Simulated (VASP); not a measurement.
A convergence study with VASP on Cu (fcc): one setting is varied, all else stays as given below, so the limit is that of these other settings. Each run relaxes cell and ions from the cell shown.

```
Cu
1.0
    0.00000     1.80500     1.80500
    1.80500     0.00000     1.80500
    1.80500     1.80500     0.00000
Cu
1
Cartesian
  0.00000   0.00000   0.00000
```

These are PBEsol GGA, VASP's PBE PAW potentials (set 64) (plane waves; VASP) values and carry that method's errors. The tightest run used: 550 eV cut-off, 22×22×22 Γ-centred mesh, first-order Methfessel-Paxton smearing of 0.10 eV, potentials Cu.

### Question
The settings run are 2×2×2 mesh; 3×3×3 mesh; 4×4×4 mesh; 5×5×5 mesh; 6×6×6 mesh; 7×7×7 mesh; 8×8×8 mesh; 9×9×9 mesh; 10×10×10 mesh; 11×11×11 mesh; 12×12×12 mesh; 13×13×13 mesh; 15×15×15 mesh; 16×16×16 mesh; 17×17×17 mesh; 18×18×18 mesh; 19×19×19 mesh; 20×20×20 mesh; 21×21×21 mesh; 22×22×22 mesh. From which on does the relaxed volume stay within 0.1 Å³/atom of the tightest run?

### Answer
From 5×5×5 mesh on: it is off by 0.053 there and by no more than 0.1 in any finer run, while 4×4×4 mesh is off by 0.133.
```
setting        relaxed volume (Å³/atom)  E (eV/atom)  irreducible k-points  difference judged (Å³/atom)
-------------  ------------------------  -----------  --------------------  ---------------------------
2×2×2 mesh                       13.545      -2.3425                     3                        2.177
3×3×3 mesh                       11.077      -4.6581                     4                        0.291
4×4×4 mesh                       11.501      -4.1370                     8                        0.133
5×5×5 mesh                       11.316      -4.4093                    10                        0.053
6×6×6 mesh                       11.457      -4.2410                    16                        0.089
7×7×7 mesh                       11.355      -4.3493                    20                        0.014
8×8×8 mesh                       11.434      -4.2739                    29                        0.065
9×9×9 mesh                       11.372      -4.3218                    35                        0.003
10×10×10 mesh                    11.378      -4.2930                    47                        0.009
11×11×11 mesh                    11.352      -4.3150                    56                        0.016
12×12×12 mesh                    11.360      -4.3057                    72                        0.008
13×13×13 mesh                    11.362      -4.3096                    84                        0.007
15×15×15 mesh                    11.350      -4.3081                   120                        0.018
16×16×16 mesh                    11.375      -4.3087                   145                        0.007
17×17×17 mesh                    11.353      -4.3080                   165                        0.015
18×18×18 mesh                    11.376      -4.3086                   195                        0.008
19×19×19 mesh                    11.359      -4.3070                   220                        0.010
20×20×20 mesh                    11.368      -4.3097                   256                        0.000
21×21×21 mesh                    11.361      -4.3072                   286                        0.007
22×22×22 mesh                    11.368      -4.3100                   328                        0.000
```

The compound is Cu in the fcc structure.
